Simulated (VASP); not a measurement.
A convergence study with VASP on Cu (fcc): one setting is varied, all else stays as given below, so the limit is that of these other settings. Each run relaxes cell and ions from the cell shown. The basis is that of the starting cell, so low cut-offs carry a Pulay error.

```xyz
1
Lattice="0.0000 1.8050 1.8050 1.8050 0.0000 1.8050 1.8050 1.8050 0.0000" Properties=species:S:1:pos:R:3 pbc="T T T"
Cu     0.0000     0.0000     0.0000
```

Calculation: PBEsol GGA, VASP's PBE PAW potentials (set 64) (plane waves; VASP). The tightest run used: 700 eV cut-off, 14×14×14 Γ-centred mesh, first-order Methfessel-Paxton smearing of 0.10 eV, potentials Cu.

```tsv
setting	relaxed volume (Å³/atom)	E (eV/atom)	plane waves
ENCUT = 250	10.403	-4.3842	113
ENCUT = 300	11.267	-4.3145	150
ENCUT = 350	11.357	-4.3144	190
```

### Question
These are the cheaper rows. Estimate the results at ENCUT = 700, and how far the last row shown lies from them.

### Answer

```
quantity                  tightest run  last row shown is off by
------------------------  ------------  ------------------------
relaxed volume (Å³/atom)        11.367                    -0.011
E (eV/atom)                    -4.3086                   -0.0058
```

The volume does not converge steadily: at 400 eV it is smaller again and further from the 700 eV result than at 350 eV. The close match at 350 eV is thus partly chance, and no sign of convergence.

The compound is Cu in the fcc structure.
